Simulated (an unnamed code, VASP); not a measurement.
# Cross-check of SiGe between VASP and the unnamed code, part 2 of 2

Aim: how closely do two programs agree when they are given the same cell, functional and k mesh? The cell is generated by rule, not measured, and may not be a known phase. The cell is taken from a series of runs on this material, whose earlier steps may have relaxed or scaled it; both programs get it as it stands.

VASP 6.6.1 and the unnamed code.

So far: Set-up; VASP: zone-centre phonons, LDA.

## (2) VASP: zone-centre phonons, LDA (continued)

Level of this step: LDA; plane waves and PAW (Ge_d, Si); invented cell (VASP).

Numbers of over 12 decimals in the logs are rounded to 6 here.

From OUTCAR (step 2):

```text
ion  position               nearest neighbor table
   1  0.181  0.181  0.547-   7 2.44   6 2.59   2 2.64   6 2.65   6 2.65   2 2.74   2 2.74
   2  0.819  0.819  0.453-   5 2.44   6 2.59   1 2.64   6 2.65   6 2.65   1 2.74   1 2.74
   3  0.609  0.609  0.822-   6 2.57   5 2.60   7 2.61   7 2.61   7 2.62   8 2.90   8 2.99   8 2.99

  LATTYP: Found a base centered monoclinic cell.
 ALAT       =     7.6489765282
 B/A-ratio  =     0.5996493299
 C/A-ratio  =     1.0966357738
 COS(beta)  =    -0.3067116713

 Subroutine GETGRP returns: Found  4 space group operations
 (whereof  4 operations were pure point group operations)

The static configuration has the point symmetry C_2h.

 Found     78 irreducible k-points:

   k-points           NKPTS =     78   k-points in BZ     NKDIM =     78   number of bands    NBANDS=     44

   dimension x,y,z NGX =    36 NGY =   36 NGZ =   64
   dimension x,y,z NGXF=    72 NGYF=   72 NGZF=  128

   ENCUT  =  500.0 eV  36.75 Ry    6.06 a.u.   8.13  8.13 15.29*2*pi/ulx,y,z

   NELECT =      72.0000    total number of electrons

 k-points in reciprocal lattice and weights: Automatic mesh
   0.00000000  0.00000000  0.00000000       0.004
   0.12500000 -0.00000000  0.00000000       0.016
   0.25000000 -0.00000000  0.00000000       0.016
   0.37500000 -0.00000000  0.00000000       0.016
   0.50000000 -0.00000000  0.00000000       0.008
   0.12500000  0.12500000  0.00000000       0.008
   0.25000000  0.12500000  0.00000000       0.016
   0.37500000  0.12500000  0.00000000       0.016
   0.50000000  0.12500000  0.00000000       0.016
[...]
-----------------------------------------------------------------------------------
    total drift:                                0.000000      0.000000      0.000000

 Eigenvectors and eigenvalues of the dynamical matrix
 ----------------------------------------------------

   1 f  =   10.270412 THz    64.530903 2PiTHz  342.584075 cm-1    42.474993 meV
             X         Y         Z           dx          dy          dz
     -0.012878  0.000000  4.366894    -0.007655   -0.000000   -0.249828
      5.101753  0.000000  3.608910     0.007655   -0.000000    0.249828
      2.553798  0.000000  6.560909     0.002384   -0.000000    0.116318
      2.535077  0.000000  1.414895    -0.002384    0.000000   -0.116318
      5.141222  0.000000  1.171028     0.007607    0.000000   -0.651102
      2.544437  0.000000  3.987902     0.000000    0.000000   -0.000000
     -0.052347  0.000000  6.804776    -0.007607    0.000000    0.651102
      0.000000  0.000000  0.000000    -0.000000    0.000000   -0.000000

   2 f  =    9.179579 THz    57.676995 2PiTHz  306.197792 cm-1    37.963671 meV
             X         Y         Z           dx          dy          dz
     -0.012878  0.000000  4.366894    -0.028657   -0.000000    0.294769
      5.101753  0.000000  3.608910    -0.028657    0.000000    0.294769
      2.553798  0.000000  6.560909     0.003223   -0.000000    0.018577
      2.535077  0.000000  1.414895     0.003223    0.000000    0.018577
      5.141222  0.000000  1.171028     0.016588   -0.000000   -0.618948
      2.544437  0.000000  3.987902     0.086471   -0.000000    0.219311
     -0.052347  0.000000  6.804776     0.016588    0.000000   -0.618948
      0.000000  0.000000  0.000000    -0.038083   -0.000000    0.010017

   3 f  =    7.977765 THz    50.125773 2PiTHz  266.109582 cm-1    32.993368 meV
             X         Y         Z           dx          dy          dz
     -0.012878  0.000000  4.366894     0.255235    0.000000   -0.002990
      5.101753  0.000000  3.608910     0.255235    0.000000   -0.002990
      2.553798  0.000000  6.560909    -0.008355   -0.000000   -0.045570
      2.535077  0.000000  1.414895    -0.008355    0.000000   -0.045570
      5.141222  0.000000  1.171028     0.072345   -0.000000   -0.032607
      2.544437  0.000000  3.987902    -0.892620   -0.000000    0.232415
     -0.052347  0.000000  6.804776     0.072345    0.000000   -0.032607
      0.000000  0.000000  0.000000    -0.044048   -0.000000   -0.008796

   4 f  =    7.461158 THz    46.879839 2PiTHz  248.877447 cm-1    30.856857 meV
             X         Y         Z           dx          dy          dz
     -0.012878  0.000000  4.366894     0.000000   -0.257076   -0.000000
      5.101753  0.000000  3.608910     0.000000   -0.257076    0.000000
      2.553798  0.000000  6.560909    -0.000000    0.012118   -0.000000
      2.535077  0.000000  1.414895     0.000000    0.012118   -0.000000
      5.141222  0.000000  1.171028    -0.000000   -0.087548    0.000000
      2.544437  0.000000  3.987902     0.000000    0.922427   -0.000000
     -0.052347  0.000000  6.804776     0.000000   -0.087548   -0.000000
      0.000000  0.000000  0.000000    -0.000000    0.036448    0.000000

   5 f  =    7.328554 THz    46.046665 2PiTHz  244.454260 cm-1    30.308452 meV
             X         Y         Z           dx          dy          dz
     -0.012878  0.000000  4.366894     0.000000    0.016102    0.000000
      5.101753  0.000000  3.608910    -0.000000   -0.016102    0.000000
      2.553798  0.000000  6.560909    -0.000000    0.344597    0.000000
      2.535077  0.000000  1.414895     0.000000   -0.344597   -0.000000
      5.141222  0.000000  1.171028    -0.000000    0.617247   -0.000000
      2.544437  0.000000  3.987902    -0.000000   -0.000000    0.000000
     -0.052347  0.000000  6.804776     0.000000   -0.617247   -0.000000
      0.000000  0.000000  0.000000     0.000000   -0.000000    0.000000

   6 f  =    7.126544 THz    44.777394 2PiTHz  237.715909 cm-1    29.473003 meV
             X         Y         Z           dx          dy          dz
     -0.012878  0.000000  4.366894    -0.053015    0.000000   -0.077422
      5.101753  0.000000  3.608910    -0.053015    0.000000   -0.077422
      2.553798  0.000000  6.560909    -0.016103   -0.000000   -0.289191
      2.535077  0.000000  1.414895    -0.016103    0.000000   -0.289191
      5.141222  0.000000  1.171028    -0.025915   -0.000000    0.120449
      2.544437  0.000000  3.987902     0.205317   -0.000000    0.854503
     -0.052347  0.000000  6.804776    -0.025915    0.000000    0.120449
      0.000000  0.000000  0.000000     0.068131    0.000000    0.085309

   7 f  =    7.047472 THz    44.280570 2PiTHz  235.078350 cm-1    29.145988 meV
             X         Y         Z           dx          dy          dz
     -0.012878  0.000000  4.366894    -0.022238   -0.000000   -0.016379
      5.101753  0.000000  3.608910     0.022238   -0.000000    0.016379
      2.553798  0.000000  6.560909     0.324506    0.000000   -0.031843
      2.535077  0.000000  1.414895    -0.324506   -0.000000    0.031843
      5.141222  0.000000  1.171028     0.626762    0.000000    0.009369
      2.544437  0.000000  3.987902     0.000000    0.000000   -0.000000
     -0.052347  0.000000  6.804776    -0.626762   -0.000000   -0.009369
      0.000000  0.000000  0.000000     0.000000    0.000000   -0.000000

   8 f  =    6.291642 THz    39.531552 2PiTHz  209.866583 cm-1    26.020128 meV
             X         Y         Z           dx          dy          dz
     -0.012878  0.000000  4.366894     0.000000   -0.024417   -0.000000
      5.101753  0.000000  3.608910    -0.000000   -0.024417    0.000000
      2.553798  0.000000  6.560909    -0.000000   -0.381890   -0.000000
      2.535077  0.000000  1.414895     0.000000   -0.381890    0.000000
      5.141222  0.000000  1.171028    -0.000000    0.589614    0.000000
      2.544437  0.000000  3.987902     0.000000    0.107750   -0.000000
     -0.052347  0.000000  6.804776     0.000000    0.589614    0.000000
      0.000000  0.000000  0.000000     0.000000    0.015086    0.000000

   9 f  =    5.828268 THz    36.620085 2PiTHz  194.410078 cm-1    24.103767 meV
             X         Y         Z           dx          dy          dz
     -0.012878  0.000000  4.366894     0.025704   -0.000000   -0.001248
      5.101753  0.000000  3.608910     0.025704   -0.000000   -0.001248
      2.553798  0.000000  6.560909     0.359446   -0.000000    0.010743
      2.535077  0.000000  1.414895     0.359446   -0.000000    0.010743
      5.141222  0.000000  1.171028    -0.603182    0.000000   -0.021971
      2.544437  0.000000  3.987902    -0.089522    0.000000    0.010071
     -0.052347  0.000000  6.804776    -0.603182    0.000000   -0.021971
      0.000000  0.000000  0.000000     0.057420   -0.000000    0.002518

  10 f  =    5.590415 THz    35.125613 2PiTHz  186.476168 cm-1    23.120088 meV
             X         Y         Z           dx          dy          dz
     -0.012878  0.000000  4.366894     0.704517   -0.000000    0.031784
      5.101753  0.000000  3.608910    -0.704517    0.000000   -0.031784
      2.553798  0.000000  6.560909    -0.015163    0.000000   -0.026907
      2.535077  0.000000  1.414895     0.015163    0.000000    0.026907
      5.141222  0.000000  1.171028     0.032684   -0.000000   -0.024959
      2.544437  0.000000  3.987902     0.000000    0.000000    0.000000
     -0.052347  0.000000  6.804776    -0.032684    0.000000    0.024959
      0.000000  0.000000  0.000000     0.000000    0.000000    0.000000

  11 f  =    4.923144 THz    30.933024 2PiTHz  164.218398 cm-1    20.360477 meV
             X         Y         Z           dx          dy          dz
     -0.012878  0.000000  4.366894     0.000000    0.704868   -0.000000
      5.101753  0.000000  3.608910    -0.000000   -0.704868    0.000000
      2.553798  0.000000  6.560909     0.000000   -0.054875    0.000000
      2.535077  0.000000  1.414895    -0.000000    0.054875   -0.000000
    [... 145 further lines ...]
     -0.052347  0.000000  6.804776    -0.000000   -0.272243   -0.000000
      0.000000  0.000000  0.000000    -0.000000   -0.286523   -0.000000

 ELASTIC MODULI CONTR FROM IONIC RELAXATION (kBar)
 Direction    XX          YY          ZZ          XY          YZ          ZX
 --------------------------------------------------------------------------------
 XX        -300.8460     -8.3934    425.7465      0.0000     -0.0000      9.9391
 YY          -8.3934   -170.4922    189.1900      0.0000     -0.0000    -15.9482
 ZZ         425.7465    189.1900   -912.4318     -0.0000      0.0000     21.2596
 XY           0.0000      0.0000     -0.0000   -105.1769     -3.9466      0.0000
 YZ          -0.0000     -0.0000      0.0000     -3.9466    -26.7937     -0.0000
 ZX           9.9391    -15.9482     21.2596      0.0000     -0.0000    -20.4721
 --------------------------------------------------------------------------------
```

Energies printed during the response cycles are not total energies of the cell.

## (3) the unnamed code: zone-centre phonons, LDA

The unnamed code runs on its default PAW (the set named soft_2) files.

The same cell, functional (in two slightly different forms), mesh and smearing now go to the unnamed code, which takes its cutoff from its data sets.

input.yaml

```yaml
crystal:
  lattice:
    - [3.8244834671, -2.2933518247, -0.0060573877]
    - [3.8244834671, 2.2933518247, -0.0060573877]
    - [-2.5600924403, 0.0, 7.9879184436]
  atoms:
    - { symbol: Ge, position: [0.1813834555, 0.1813834555, 0.5469624674] }
    - { symbol: Ge, position: [0.8186165445, 0.8186165445, 0.4530375326] }
    - { symbol: Ge, position: [0.6090894293, 0.6090894293, 0.8222777765] }
    - { symbol: Ge, position: [0.3909105707, 0.3909105707, 0.1777222235] }
    - { symbol: Si, position: [0.7215787997, 0.7215787997, 0.1476942143] }
    - { symbol: Si, position: [0.5, 0.5, 0.5] }
    - { symbol: Si, position: [0.2784212003, 0.2784212003, 0.8523057857] }
    - { symbol: Si, position: [0.0, 0.0, 0.0] }
kpoints:
  mp_grid: { grid: [8, 8, 4] }
hamiltonian:
  xc: lda
scf:
  occupations: { method: methfessel_paxton, width: 0.15 }
output:
  eigenvalues: true
phonons:
  method: dfpt
```

Command:

```console
> dft run input.yaml --threads 4 --pin off --max-ram 7168MiB --backend cpu --events-out ev --progress --plain --runs-dir out
```

What it wrote:

```text
zone centre: on kpoints.mp_grid the ground state, and the responses unless they are solved on pairs of k-points, stand on 78 of the mesh's 256 k-points, reduced under 2 symmetry operations, with k and −k counted as one. Each operation leaves every solved displacement unchanged or reverses it
Engine: dft, aarch64-unknown-linux-gnu
Pseudopotentials: kind: paw
Pseudopotential: Ge, paw, valence charge 14, recommended cutoff 420 eV (normal), Ge.paw
Pseudopotential: Si, paw, valence charge 4, recommended cutoff 420 eV (normal), Si.paw
Functional definition: SPW92
  exchange = slater_x
  correlation = pw_c
Crystal: 8 atoms, lattice volume = 140.051 Å³
Basis set: ecut = 420 eV, 2731 PW (Γ), exchange–correlation on 60×60×120 points (8 copies of the dense FFT grid, shifted against one another)
Bands: 44, of which v1, the nominal top of the filled ones, is band 36 counted from 1 (35 counted from 0)
Symmetry: 4 space group operations
k-points: 78 of 256 (irreducible under 2 space group operations, time reversal used)
Non-local potential: Ge, projectors of the file, l = 0: 2, l = 1: 2, l = 2: 3, l = 3: 1
Non-local potential: Si, projectors of the file, l = 0: 2, l = 1: 2, l = 2: 2
PAW form: soft (Blöchl's): semilocal exchange-correlation on the pseudo side does not see the compensation charge
PAW frozen core: Ge, regenerated for the run's functional, and the local potential with it (the file was generated under x = pbe(κ = 0.804, μ = 0.219515), c = pbe(β = 0.066725))
PAW frozen core: Si, regenerated for the run's functional, and the local potential with it (the file was generated under x = pbe(κ = 0.804, μ = 0.219515), c = pbe(β = 0.066725))
PAW one-centre angular grid: Ge, 590 points (default); XC on 64 Gauss nodes
PAW one-centre angular grid: Si, 110 points (default); XC on 64 Gauss nodes
Initial density: superposition of atomic densities (neutral atoms: chi_scale 0, normalization atom), corrected by the library's trained network
Initial wavefunctions: pseudopotential atomic-orbital guess
Functional: x = slater, c = lda
SCF iter   1: F=—  HF=-19294.514153 eV  |F-HF|=—  |Δ(HF+E_count)|=         —  Δρ=5.07e-3  dr2=6.02e-2  ethr=1.77e-3  ⟨swp⟩=6.7  Hψ=13732  notcnv=0
preconditioner: auto → Kerker (q_TF=auto, 2.442 Å⁻¹)  [metal: Δε(μ)=0.022 eV  Ē_g=18.511 eV  σ=0.150 eV  W_gap=0.12  n_scr=34 (ndim 8)  ℏωp=26.6 eV  f_vac=0.000  D(μ)=2.94/eV (n_scr^D=22)]
SCF iter   2: F=—  HF=-19294.501527 eV  |F-HF|=—  |Δ(HF+E_count)|=   1.26e-2  S|Δr|=    0.00e0  Δρ=3.08e-3  dr2=2.19e-2  ethr=8.36e-5  ⟨swp⟩=1.0  Hψ=4056  notcnv=0
SCF iter   3: F=—  HF=-19294.496918 eV  |F-HF|=—  |Δ(HF+E_count)|=   4.61e-3  S|Δr|=    0.00e0  Δρ=1.06e-3  dr2=9.46e-4  ethr=3.05e-5  ⟨swp⟩=2.0  Hψ=6098  notcnv=0
SCF iter   4: F=—  HF=-19294.496070 eV  |F-HF|=—  |Δ(HF+E_count)|=   8.48e-4  S|Δr|=    0.00e0  Δρ=5.33e-4  dr2=2.99e-4  ethr=1.31e-6  ⟨swp⟩=2.0  Hψ=5059  notcnv=0
SCF iter   5: F=—  HF=-19294.495954 eV  |F-HF|=—  |Δ(HF+E_count)|=   1.16e-4  S|Δr|=    0.00e0  Δρ=1.76e-4  dr2=2.85e-5  ethr=4.15e-7  ⟨swp⟩=2.0  Hψ=6117  notcnv=0
SCF iter   6: F=—  HF=-19294.495927 eV  |F-HF|=—  |Δ(HF+E_count)|=   2.69e-5  S|Δr|=    0.00e0  Δρ=5.93e-5  dr2=4.02e-6  ethr=3.95e-8  ⟨swp⟩=2.0  Hψ=6110  notcnv=0
SCF iter   7: F=—  HF=-19294.495924 eV  |F-HF|=—  |Δ(HF+E_count)|=   2.44e-6  S|Δr|=    0.00e0  Δρ=4.45e-5  dr2=1.68e-6  ethr=5.58e-9  ⟨swp⟩=2.0  Hψ=6117  notcnv=0
SCF iter   8: F=—  HF=-19294.495923 eV  |F-HF|=—  |Δ(HF+E_count)|=   1.11e-6  S|Δr|=    0.00e0  Δρ=3.77e-6  dr2=2.67e-8  ethr=2.33e-9  ⟨swp⟩=2.0  Hψ=5890  notcnv=0
SCF iter   9: F=—  HF=-19294.495923 eV  |F-HF|=—  |Δ(HF+E_count)|=   6.97e-9  S|Δr|=    0.00e0  Δρ=2.67e-6  dr2=6.09e-9  ethr=3.71e-11  ⟨swp⟩=2.0  Hψ=6120  notcnv=0
SCF iter  10: F=—  HF=-19294.495923 eV  |F-HF|=—  |Δ(HF+E_count)|=   4.74e-9  S|Δr|=    0.00e0  Δρ=5.82e-7  dr2=4.23e-10  ethr=8.45e-12  ⟨swp⟩=2.0  Hψ=6085  notcnv=0
SCF iter  11: F=—  HF=-19294.495923 eV  |F-HF|=—  |Δ(HF+E_count)|=  2.18e-10  S|Δr|=    0.00e0  Δρ=1.00e-7  dr2=3.10e-11  ethr=1.00e-12  ⟨swp⟩=2.0  Hψ=5005  notcnv=0
SCF iter  12: F=-19294.495923 eV  HF=-19294.495923 eV  |F-HF|=3.64e-12  |Δ(HF+E_count)|=  3.64e-12  S|Δr|=    0.00e0  Δρ=1.89e-8  dr2=8.08e-13  ethr=1.00e-12  ⟨swp⟩=9.8  Hψ=16339  notcnv=0
SCF 1 converged in 12 iterations: F = -19294.495923 eV  dr2 = 8.08e-13
  greatest PAW one-centre occupation: 0.998 electrons in one spin orbital (limit 2), on the Ge atom at site 1 (counted from 0), in its partial waves of l = 2
DFPT response loops at Γ: preconditioner auto → Kerker (q_TF=auto, 2.442 Å⁻¹) (partly filled bands, converged f_vac=0.000); β = 1.00, the filter's whole step (`scf.mixing.beta` (0.50) is not read by the response loops under this deck's `scf.mixing.preconditioner`; to damp them name `kerker` or `kerker_dos`, under which they read `scf.mixing.beta`, and type it under 1.00, their step now; both keys bind the ground state too); Broyden in place of MSR1
SCF converged after 12 iterations
Stability not checked: this state was not tested for a lower state beside it, because cold or Methfessel-Paxton smearing, or corrected tetrahedra, fill the levels in a way that the test cannot read (fill_not_monotonic; see scf.lower_state_search)
Free energy (F): -19294.495923 eV
Harris-Foulkes:  -19294.495923 eV  (|F-HF|=3.64e-12)
Internal energy: -19294.496212 eV  (E = F + TS)
E sigma→0 (E₀):  -19294.495995 eV
Entropy (-TS):   0.000289 eV (0.036 meV/atom)
Fermi energy:    9.831663 eV
--- Per-component energies (eV) ---
  E_band       = -456.706279
  E_kinetic    = 611.037514
  E_local      = -10124.650368  (includes V_loc(G=0)·N_el)
  E_nonlocal   = 1786.563540
  E_hartree    = 4493.854280
  E_xc         = -524.705366
  E_vxc        = -454.663968  (∫ρ·V_xc dr)
  E_paw        = -9699.635671  (= ΣΔE_a)
  E_vpaw       = -1262.702860  (= ΣTr[D̂ρ^β])
  E_aug_tail   = 0.001277  (compensation charges beyond the density's cutoff)
  E_ewald      = -5844.932046
  E_core_change = 7.970628  (= ΣΔE_core)
  E_smearing   = 0.000289  (= −TS)
  E_closure    = 0.000000  (closes the sum)
  Σ components = -19294.495923   (vs F -19294.495923, Δ=0.00e0)
--- Band table (eV; the first three rows and the last of 78) ---
  k-point 0: bands = [... 32 lower, 7.4177, 7.5477, 7.5837, 7.5865, 7.7372, 9.1876, 9.2714, 9.5237, ... 4 higher]
  k-point 1: bands = [... 32 lower, 7.3554, 7.3790, 7.8556, 7.8666, 7.9874, 9.0099, 9.0218, 9.3127, ... 4 higher]
  k-point 2: bands = [... 32 lower, 7.6055, 7.6279, 7.7133, 7.8461, 8.3271, 8.8668, 8.9414, 9.2818, ... 4 higher]
  k-point 77: bands = [... 32 lower, 7.8750, 8.3528, 8.3648, 10.6735, 10.8457, 10.9134, 12.7634, 13.2522, ... 4 higher]
--- Phonons (Γ-DFPT): 15 representative perturbations + reference, on 78 of 256 k-points (Σ response iterations 52) ---
  k mesh reduced under 2 symmetry operations, with k and −k counted as one. Each operation leaves every solved displacement unchanged or reverses it
  ASR residual: 3.803e-5 → 0.000e0 eV/Å²; symmetrization residual: 7.631e-6 eV/Å²
  ASR residual per site (eV/Å²): 3.80e-5 3.80e-5 8.10e-6 8.10e-6 1.49e-5 1.53e-5 1.49e-5 1.55e-5
  Γ frequencies (cm⁻¹): 0.00 0.00 0.00 38.77 42.34 66.73 88.52 91.85 113.84 116.88 120.35 131.24 158.57 162.00 185.08 193.70 208.79 234.32 236.95 243.75 247.79 264.87 305.51 341.54
  non-analytic LO–TO correction: not included (Born effective charges unavailable; polar crystals: no LO–TO splitting at Γ)
```

Elapsed: 3.5 min, on 4 threads of Arm Neoverse V2, shared host.

## (4) Differences

Known differences besides the PAW data sets themselves: the two LDA forms differ slightly; the cutoff is 420 eV in the unnamed code and 500 eV in VASP; the unnamed code makes its cores anew for this functional, VASP keeps those of its LDA data sets. Total energies have different zeros and are not compared.

The two programs side by side:

```csv
quantity,unnamed code,VASP,difference
mode 4 (cm⁻¹),38.8,41.7,-2.9
mode 5 (cm⁻¹),42.3,43.0,-0.7
mode 6 (cm⁻¹),66.7,69.4,-3.90 %
mode 7 (cm⁻¹),88.5,89.5,-1.11 %
mode 8 (cm⁻¹),91.8,92.4,-0.59 %
mode 9 (cm⁻¹),113.8,113.6,+0.20 %
mode 10 (cm⁻¹),116.9,117.3,-0.39 %
mode 11 (cm⁻¹),120.3,120.7,-0.32 %
mode 12 (cm⁻¹),131.2,132.3,-0.84 %
mode 13 (cm⁻¹),158.6,159.6,-0.62 %
mode 14 (cm⁻¹),162.0,164.2,-1.35 %
mode 15 (cm⁻¹),185.1,186.5,-0.75 %
mode 16 (cm⁻¹),193.7,194.4,-0.37 %
mode 17 (cm⁻¹),208.8,209.9,-0.51 %
mode 18 (cm⁻¹),234.3,235.1,-0.32 %
mode 19 (cm⁻¹),236.9,237.7,-0.32 %
mode 20 (cm⁻¹),243.8,244.5,-0.29 %
mode 21 (cm⁻¹),247.8,248.9,-0.44 %
mode 22 (cm⁻¹),264.9,266.1,-0.47 %
mode 23 (cm⁻¹),305.5,306.2,-0.22 %
mode 24 (cm⁻¹),341.5,342.6,-0.30 %
```

## (5) Results

| Quantity | Value |
| --- | --- |
| difference in mode 4 (zone-centre phonons, LDA) | -2.9 cm⁻¹ |
| difference in mode 6 (zone-centre phonons, LDA) | -3.9 % |

What this shows: The difference in mode 4 is -2.9 cm⁻¹ (zone-centre phonons, LDA). Among the rows given in per cent, the largest difference of the zone-centre phonons, LDA pair is in mode 6, -3.9 %. Differences of this kind measure data sets and numerical settings, not the functional's error against experiment.

[Lines on the potential files, build, host, timing and source positions are cut from VASP's logs without a mark.]

[Logs are printed without paths, hosts, clocks, repeated set-up lines and the standing remarks that a program may print on its own settings, such as how far it seeks lower states.]

[Hosts, paths, dates, database ids (printed as entryN), source tags and the programs' standing remarks are cut or masked in the printed files.]
